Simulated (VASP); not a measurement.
OSZICAR of a VASP run on CdS:

**OSZICAR**
```
       N       E                     dE             d eps       ncg     rms          rms(c)
DAV:   1    -0.480624397787E+02   -0.48062E+02   -0.20165E-05  2236   0.581E-02    0.661E-03
DAV:   2    -0.480624378921E+02    0.18867E-05   -0.11083E-05  1720   0.318E-02    0.645E-03
DAV:   3    -0.480624371742E+02    0.71789E-06   -0.15197E-06  1192   0.691E-03    0.575E-03
DAV:   4    -0.480624365486E+02    0.62561E-06   -0.85436E-07  1066   0.626E-03
   1 F= -.48062437E+02 E0= -.48062437E+02  d E =-.800523E-12
```

Which electronic solver shows in the log?

It is blocked Davidson (ALGO = Normal, or the opening steps of other solvers). The INCAR had ALGO = Normal.

Can the final energy be trusted as converged?

The run converged. It stopped with EDIFF = 1E-6, NELM = 100 (PBE GGA, plane waves, VASP's PBE PAW potentials (set 64)).

The cell is a thin slab with vacuum, built from CdS (zinc blende, a metastable form; wurtzite is the usual one): (110) face.
